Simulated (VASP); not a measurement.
# Which face does Re expose?, part 3 of 5

How do surface energy, work function and relaxation of Re depend on the face?

VASP 6.6.1; PBE; plane waves and PAW (Re).

So far. Step 3 (The bulk reference, job self-consistent run, k-mesh …): The run ends at a pressure of -1.63 GPa. Step 4 (Relaxing the slab, 8 atoms, face Re(0001)): The run ended after 11 ionic steps, 0.216 eV below its first step, once the forces on the free atoms met EDIFFG = -0.03.

## Step 5: Vacuum level and density of states, 8 atoms, face Re(0001)

A static run writes the electrostatic potential without exchange and correlation (LVHAR), which is flat in the vacuum and gives the level to count from. The dipole correction cancels the field that unlike faces would set up across the vacuum.

Input file INCAR:

```
SYSTEM = Re
PREC = Normal
ENCUT = 320
EDIFF = 1E-06
NELM = 120
ISMEAR = 1
SIGMA = 0.15
LREAL = .FALSE.
ALGO = Fast
GGA = PE
NBANDS = 36
LASPH = .TRUE.
LORBIT = 11
LWAVE = .FALSE.
LCHARG = .TRUE.
KPAR = 4
IDIPOL = 3
LDIPOL = .TRUE.
DIPOL = 0.5 0.5 0.5
LVHAR = .TRUE.
LVACPOTAV = .TRUE.
NEDOS = 1500
```

Input file POSCAR:

```
Re
1.0
    2.7739590733      0.0000000000      0.0000000000
    1.3869795366      2.4023190265      0.0000000000
    0.0000000000      0.0000000000     30.6833152774
Re
8
Direct
    0.6666666700      0.6666666700      0.2468569877
    0.0000000000      0.0000000000      0.3151193942
    0.6666666700      0.6666666700      0.3913626305
    0.0000000000      0.0000000000      0.4619414209
    0.6666666700      0.6666666700      0.5380585791
    0.0000000000      0.0000000000      0.6086373695
    0.6666666700      0.6666666700      0.6848806058
    0.0000000000      0.0000000000      0.7531430123
```

Input file KPOINTS:

```
Automatic mesh
0
Gamma
12 12 1
0 0 0
```

PAW data sets: Re (PBE family, release 64).

The run is started by

```bash
$ mpirun -np 4 vasp_std
```

What it wrote:

```text
[... set-up lines as in an earlier step ...]
 entering main loop
       N       E                     dE             d eps       ncg     rms          rms(c)
DAV:   1     0.575627777323E+03    0.57563E+03   -0.15773E+04  2180   0.140E+03
DAV:   2     0.162383364697E+02   -0.55939E+03   -0.51318E+03  2364   0.150E+03
DAV:   3    -0.825346709062E+02   -0.98773E+02   -0.93291E+02  2572   0.552E+02
DAV:   4    -0.981966270202E+02   -0.15662E+02   -0.14343E+02  2344   0.184E+02
DAV:   5    -0.102113384207E+03   -0.39168E+01   -0.36480E+01  2656   0.530E+01    0.819E+01
RMM:   6    -0.100649097377E+03    0.14643E+01   -0.72547E+00  1702   0.480E+01    0.323E+01
RMM:   7    -0.231029166254E+03   -0.13038E+03   -0.22810E+02  2731   0.232E+02    0.110E+02
RMM:   8    -0.201361578581E+03    0.29668E+02   -0.14345E+02  2723   0.924E+01    0.482E+01
RMM:   9    -0.967551198630E+02    0.10461E+03   -0.32214E+01  2232   0.949E+01    0.715E+00
RMM:  10    -0.959605506740E+02    0.79457E+00   -0.18900E+01  2121   0.350E+01    0.905E+00
RMM:  11    -0.963974268573E+02   -0.43688E+00   -0.32134E+00  1927   0.223E+01    0.355E+00
RMM:  12    -0.967944146006E+02   -0.39699E+00   -0.40577E+00  2609   0.763E+00    0.295E+00
RMM:  13    -0.968757214442E+02   -0.81307E-01   -0.14644E+00  2683   0.419E+00    0.277E+00
RMM:  14    -0.969173406663E+02   -0.41619E-01   -0.11166E+00  2584   0.391E+00    0.267E+00
RMM:  15    -0.969532258350E+02   -0.35885E-01   -0.88610E-01  2676   0.275E+00    0.181E+00
RMM:  16    -0.970081619707E+02   -0.54936E-01   -0.55886E-01  2713   0.204E+00    0.156E+00
RMM:  17    -0.970486096664E+02   -0.40448E-01   -0.40927E-01  2736   0.144E+00    0.154E+00
RMM:  18    -0.970870135541E+02   -0.38404E-01   -0.30978E-01  2651   0.144E+00    0.157E+00
RMM:  19    -0.970851286006E+02    0.18850E-02   -0.14806E-01  2165   0.275E+00    0.136E+00
RMM:  20    -0.970995190998E+02   -0.14390E-01   -0.14465E-01  2412   0.110E+00    0.139E+00
RMM:  21    -0.971094754708E+02   -0.99564E-02   -0.94844E-02  2640   0.621E-01    0.129E+00
RMM:  22    -0.971156831564E+02   -0.62077E-02   -0.78366E-02  2575   0.522E-01    0.103E+00
RMM:  23    -0.971194595580E+02   -0.37764E-02   -0.53145E-02  2264   0.618E-01    0.635E-01
RMM:  24    -0.971244793446E+02   -0.50198E-02   -0.53675E-02  2551   0.359E-01    0.518E-01
RMM:  25    -0.971276736516E+02   -0.31943E-02   -0.33500E-02  2496   0.338E-01    0.306E-01
RMM:  26    -0.971308913040E+02   -0.32177E-02   -0.32339E-02  2534   0.289E-01    0.165E-01
RMM:  27    -0.971330529717E+02   -0.21617E-02   -0.21896E-02  2577   0.216E-01    0.962E-02
RMM:  28    -0.971350271425E+02   -0.19742E-02   -0.20137E-02  2471   0.185E-01    0.571E-02
RMM:  29    -0.971364348751E+02   -0.14077E-02   -0.14219E-02  2411   0.166E-01    0.460E-02
RMM:  30    -0.971377505165E+02   -0.13156E-02   -0.13113E-02  2374   0.133E-01    0.345E-02
[...]
RMM:  67    -0.971439090704E+02   -0.14461E-05   -0.29358E-05  1165   0.495E-02    0.255E-02
RMM:  68    -0.971439116699E+02   -0.25995E-05   -0.27451E-05  1164   0.522E-02    0.267E-02
RMM:  69    -0.971439148763E+02   -0.32064E-05   -0.22711E-05  1144   0.519E-02    0.266E-02
RMM:  70    -0.971439174869E+02   -0.26105E-05   -0.20433E-05  1126   0.525E-02    0.257E-02
RMM:  71    -0.971439178992E+02   -0.41238E-06   -0.17040E-05  1144   0.510E-02    0.286E-02
RMM:  72    -0.971439205814E+02   -0.26822E-05   -0.15434E-05  1115   0.454E-02    0.274E-02
RMM:  73    -0.971439198067E+02    0.77476E-06   -0.12650E-05  1107   0.435E-02    0.296E-02
RMM:  74    -0.971439180425E+02    0.17641E-05   -0.11827E-05  1120   0.439E-02    0.272E-02
RMM:  75    -0.971439137594E+02    0.42831E-05   -0.96181E-06  1107   0.478E-02    0.324E-02
RMM:  76    -0.971439074009E+02    0.63585E-05   -0.98721E-06  1146   0.506E-02    0.364E-02
RMM:  77    -0.971439088612E+02   -0.14603E-05   -0.95270E-06  1157   0.585E-02    0.344E-02
RMM:  78    -0.971439095977E+02   -0.73652E-06   -0.75885E-06  1137   0.607E-02
 -----------------------------------------------------------------------------
|                                                                             |
|           W    W    AA    RRRRR   N    N  II  N    N   GGGG   !!!           |
|           W    W   A  A   R    R  NN   N  II  NN   N  G    G  !!!           |
|           W    W  A    A  R    R  N N  N  II  N N  N  G       !!!           |
|           W WW W  AAAAAA  RRRRR   N  N N  II  N  N N  G  GGG   !            |
|           WW  WW  A    A  R   R   N   NN  II  N   NN  G    G                |
|           W    W  A    A  R    R  N    N  II  N    N   GGGG   !!!           |
|                                                                             |
|     Did not find any points to average over, which means that no vacuum     |
|     field-free region was found. Please increase the size of  your cell     |
|     in the dimension of the dipole correction to obtain accurate            |
|     workfunction values.                                                    |
|                                                                             |
 -----------------------------------------------------------------------------

   1 F= -.97143910E+02 E0= -.97144215E+02  d E =0.917308E-03
```

Wall time 95 s (4 MPI ranks of AMD EPYC 7R43, shared host); peak memory 0.58 GiB; 6.1 min of CPU time.

Parts of OUTCAR (step 5):

```text
   NELECT =      56.0000    total number of electrons

 dipolmoment           0.000000      0.000000      0.000000 electrons x Angstroem

 E-fermi :   2.4617

 k-point     1 :       0.0000    0.0000    0.0000
  band No.  band energies     occupation
    ...
     27       1.5092      2.00000
     28       1.5092      2.00000
     29       1.6668      2.00000
     30       1.6668      2.00000
     31       1.9953      2.00010
     32       2.9869     -0.00001
     33       3.0314     -0.00000
     34       3.0342     -0.00000
     35       3.2896     -0.00000
     36       3.4786     -0.00000

  Total       -3.5884279     -3.5884279     -1.5712905      0.0000000     -0.0000000      0.0000000
  in kB      -28.1178293    -28.1178293    -12.3121543      0.0000000     -0.0000000      0.0000000
  external PRESSURE =     -22.8492710 kB  Pullay stress =       0.0000000 kB

 POSITION                                       TOTAL-FORCE (eV/Angst)
 -----------------------------------------------------------------------------------
      2.77396      1.60155      7.57439        -0.000000     -0.000000      0.019418
      0.00000      0.00000      9.66891         0.000000      0.000000      0.032440
      2.77396      1.60155     12.00830        -0.000000      0.000000     -0.004877
      0.00000      0.00000     14.17389         0.000000      0.000000     -0.000326
      2.77396      1.60155     16.50942        -0.000000     -0.000000      0.000326
      0.00000      0.00000     18.67501         0.000000      0.000000      0.004877
      2.77396      1.60155     21.01441        -0.000000      0.000000     -0.032440
      0.00000      0.00000     23.10892         0.000000      0.000000     -0.019418
 -----------------------------------------------------------------------------------
    total drift:                               -0.000002     -0.000001     -0.000000

  FREE ENERGIE OF THE ION-ELECTRON SYSTEM (eV)
  ---------------------------------------------------
  free  energy   TOTEN  =       -97.1439095977 eV

  energy  without entropy=      -97.1448269056  energy(sigma->0) =      -97.14421537

 vacuum level on the upper side and lower side of the slab         7.360         7.360

[... 8 parts as in an earlier step ...]

[... 9 further parts left out ...]
```

Numbers from this step:

* electronic cycles: 78
* Fermi energy: 2.462 eV
* dipole moment: 0, 0, 0 e·Å
* vacuum levels: 7.36, 7.36 eV
* work functions of the upper and lower face: 4.898, 4.898 eV

The planar average of the electrostatic potential oscillates, so the rows of the table below give means over windows of 2.19 Å about each position, cut where the curve ends. Its maxima inside the range that stand out by 2 % of the span (Å: eV): 8.7: -3.34, 10.8: -1.07, 13.0: -2.64, 15.3: -1.13, 17.6: -2.64, 19.8: -1.07, 22.0: -3.34. Its minima: 7.6: -12.6, 9.6: -12.9, 12.1: -12.8, 14.1: -12.8, 16.5: -12.8, 18.6: -12.8, 21.0: -12.9, 23.1: -12.6.

Zero at the Fermi level. Table of planar average of the electrostatic potential by height; means over each step:

height (Å), planar average of the electrostatic potential (eV) and a bar from the least value:
```
     1.09        4.9 ##############################
     3.29        4.9 ##############################
     5.48        3.8 ###########################
     7.67       -7.7 
     9.86       -7.7 
    12.05       -7.8 
    14.24       -7.7 
    16.43       -7.7 
    18.62       -7.8 
    20.81       -7.7 
    23.00       -7.7 
    25.19        3.8 ###########################
    27.38        4.9 ##############################
    29.57        4.9 ##############################
```

Density of states in the PAW spheres, an atom over height of the layer and energy from the Fermi level.

Values in states/eV, 22 rows by 8 columns, each cell a mean:
```
0.50 0.40 0.50 0.51 0.51 0.50 0.40 0.50
0.73 0.65 0.81 0.81 0.81 0.81 0.65 0.73
1.24 1.03 1.18 1.05 1.05 1.18 1.03 1.24
1.54 1.37 1.28 1.44 1.44 1.28 1.37 1.54
2.12 1.46 1.19 1.17 1.17 1.19 1.46 2.12
1.40 0.91 1.12 1.05 1.05 1.12 0.91 1.40
1.01 0.98 1.24 1.44 1.44 1.24 0.98 1.01
0.80 0.83 0.81 0.66 0.66 0.81 0.83 0.80
0.56 0.65 0.75 0.74 0.74 0.75 0.65 0.56
0.69 0.87 0.96 0.84 0.84 0.96 0.87 0.69
0.81 0.82 0.92 0.89 0.89 0.92 0.82 0.81
0.74 1.00 0.87 0.97 0.97 0.87 1.00 0.74
0.70 0.82 0.69 0.71 0.71 0.69 0.82 0.70
0.75 0.93 0.69 0.77 0.77 0.69 0.93 0.75
0.78 0.97 0.81 0.83 0.83 0.81 0.97 0.78
0.67 0.89 0.82 0.79 0.79 0.82 0.89 0.67
0.35 0.66 0.63 0.57 0.57 0.63 0.66 0.35
0.26 0.43 0.45 0.50 0.50 0.45 0.43 0.26
0.13 0.20 0.25 0.24 0.24 0.25 0.20 0.13
0.07 0.09 0.07 0.07 0.07 0.07 0.09 0.07
0.09 0.14 0.12 0.11 0.11 0.12 0.14 0.09
0.03 0.06 0.06 0.09 0.09 0.06 0.06 0.03
```
Columns: height of the layer (Å) from 7.6 to 23.1; rows upwards: energy from the Fermi level (eV) from -7.9 to 0.5.

Valence density in the ca plane at fractional y = 0.000, with atoms of Re within 0.2 Å of it. It is the smooth field of the valence electrons, not physical close to the nuclei.

Values in e/Å³, 5 rows by 16 columns, each cell a mean:
```
0.4 0.6 0.9 0.4 0.4 0.4 0.9 0.7 0.3 0.4 0.7 0.9 0.1 0.0 0.0 0.0
0.5 0.4 0.5 0.3 0.5 0.4 0.5 0.4 0.4 0.5 0.5 0.5 0.1 0.0 0.0 0.0
0.6 0.4 0.4 0.3 0.6 0.4 0.4 0.3 0.5 0.5 0.4 0.4 0.1 0.0 0.0 0.0
0.5 0.5 0.7 0.4 0.5 0.4 0.7 0.5 0.4 0.5 0.6 0.6 0.1 0.0 0.0 0.0
0.4 0.7 1.1 0.4 0.3 0.4 1.0 0.7 0.3 0.4 0.7 1.0 0.2 0.0 0.0 0.0
```
Columns run along c (16.0 Å, from fractional 0.39 to 0.92 of the cell), rows up along a (2.8 Å). Atoms in or near the plane, at fractional coordinates: Re at (0.46, 0.00), Re at (0.61, 0.00), Re at (0.75, 0.00).

The map of layer states is cut here 0.5 eV above the Fermi level, so it leaves out the states above that.

The vacuum level lies 4.90 eV above the Fermi level at the upper face; both faces agree, as the slab has next to no dipole.

The program found no field-free point at its default tolerance, but its printed level agrees with the flat part of the planar average.

On this mesh the fine structure of the density of states is sampling noise, and high empty states may be cut by the number of bands.

[end of part 3 of 5]

[Lines on the potential files, build, host, timing and source positions are cut from VASP's logs without a mark.]

[Logs are printed without paths, hosts, clocks, repeated set-up lines and the standing remarks that a program may print on its own settings, such as how far it seeks lower states.]

[Hosts, paths, dates, database ids (printed as entryN), source tags and the programs' standing remarks are cut or masked in the printed files.]

[Runs that stopped without an error message from VASP are left out.]

[In band tables of VASP the shares of atoms and orbitals are scaled to a sum of 1 inside the atoms' spheres.]
